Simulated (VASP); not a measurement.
Computed with PBE GGA, VASP's PBE PAW potentials (set 64) (plane waves; VASP).

The input files of a VASP run:

File KPOINTS:
```
Automatic mesh
0
Gamma
12 12 12
0 0 0
```

POSCAR:
```
Cr
1
    2.8573166595     0.0000000000     0.0000000000
    0.0000000000     2.8573166595     0.0428597499
    0.0000000000     0.0428597499     2.8573166595
Cr
2
Direct
  0.0000000000   0.0000000000   0.0000000000
  0.5000000000   0.5000000000   0.5000000000
```

**INCAR**
```
LCHARG = .FALSE.
ENCUT = 480   # plane-wave cut-off (eV)
LORBIT = 10
MAGMOM = 1.0 -1.0
NELM = 100
NSW = 30   # most ionic steps
EDIFF = 1E-7   # SCF stop (eV)
EDIFFG = -0.01   # ionic stop
PREC = Accurate
IBRION = 2   # conjugate gradients
LASPH = .TRUE.   # aspherical one-centre terms
SYSTEM = Cr
LREAL = .FALSE.
ISIF = 2
ISMEAR = 1   # Methfessel-Paxton
LWAVE = .FALSE.
LMAXMIX = 4
GGA = PE
ALGO = Normal
SIGMA = 0.1   # width (eV)
ISPIN = 2   # spin-polarised
```

POTCAR, in this order: Cr_pv (PBE.64 set). Program: vasp_std.

### Question
What will the output report for the number of irreducible k-points (NKPTS), number of bands (NBANDS), largest plane-wave count, number of space-group operations, FFT grid (NGX, NGY, NGZ)?

### Answer

- number of irreducible k-points (NKPTS): 301
- number of bands (NBANDS): 16
- largest plane-wave count: 570
- number of space-group operations: 8
- FFT grid (NGX, NGY, NGZ): 20 × 20 × 20

The compound is Cr in the bcc, AFM order structure. This cell was strained or had an atom moved on purpose.
